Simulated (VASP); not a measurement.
All values below come from PBE GGA, VASP's PBE PAW potentials (set 64) (plane waves; VASP).

The input files of a VASP run:

### POSCAR
```
Te3As2
1
    7.4533729065    -2.0309906224    -0.1038563090
    7.4533729065     2.0309906224    -0.1038563090
   -0.8974126614     0.0000000000    10.0971260457
Te As
6 4
Direct
  0.0407136080   0.0407136080   0.2869705347
  0.9592863920   0.9592863920   0.7130294653
  0.7824455584   0.7824455584   0.3373625208
  0.2175544416   0.2175544416   0.6626374792
  0.3705756539   0.3705756539   0.0310770774
  0.6294243461   0.6294243461   0.9689229226
  0.6244187117   0.6244187117   0.4402835543
  0.3755812883   0.3755812883   0.5597164457
  0.2055305127   0.2055305127   0.1416951215
  0.7944694873   0.7944694873   0.8583048785
```

INCAR:
```
# general
SYSTEM  = Te3As2
PREC    = Accurate
ENCUT   = 400
LREAL   = .False.
LASPH   = .True.
ICHARG  = 11

# electronic loop
EDIFF   = 1E-6
NELM    = 100
ALGO    = Normal
LMAXMIX = 4

# smearing
ISMEAR  = 0
SIGMA   = 0.05

# functional
GGA     = PE

# output
LWAVE   = .False.
LCHARG  = .False.
```

File KPOINTS:
```
k-points along high-symmetry lines
10
Line-mode
Reciprocal
  0.000000   0.000000   0.000000 ! GAMMA
 -0.268186   0.268186   0.000000 ! C

 -0.731814  -0.268186   0.000000 ! C_2
 -0.500000  -0.500000   0.000000 ! Y_2

 -0.500000  -0.500000   0.000000 ! Y_2
  0.000000   0.000000   0.000000 ! GAMMA

  0.000000   0.000000   0.000000 ! GAMMA
 -0.500000  -0.500000   0.500000 ! M_2

 -0.500000  -0.500000   0.500000 ! M_2
 -0.733828  -0.266172   0.500000 ! D

 -0.266172   0.266172   0.500000 ! D_2
  0.000000   0.000000   0.500000 ! A

  0.000000   0.000000   0.500000 ! A
  0.000000   0.000000   0.000000 ! GAMMA

 -0.500000   0.000000   0.500000 ! L_2
  0.000000   0.000000   0.000000 ! GAMMA

  0.000000   0.000000   0.000000 ! GAMMA
 -0.500000   0.000000   0.000000 ! V_2
```

POTCAR, in this order: Te As (PBE.64 set). Program: vasp_std. Read from the step before: CHGCAR.

**Question.** What will the output report for the number of irreducible k-points (NKPTS), largest plane-wave count, number of space-group operations, FFT grid (NGX, NGY, NGZ)?

**Answer.** 
```yaml
number of irreducible k-points (NKPTS): 90
largest_plane_wave_count: 5584
number_of_space_group_operations: 4
FFT grid (NGX, NGY, NGZ): 50 × 50 × 70
```

The structure comes from a computed database's Te3As2 entry (C2/m); how it stands against other phases isn't given here. It was relaxed first.
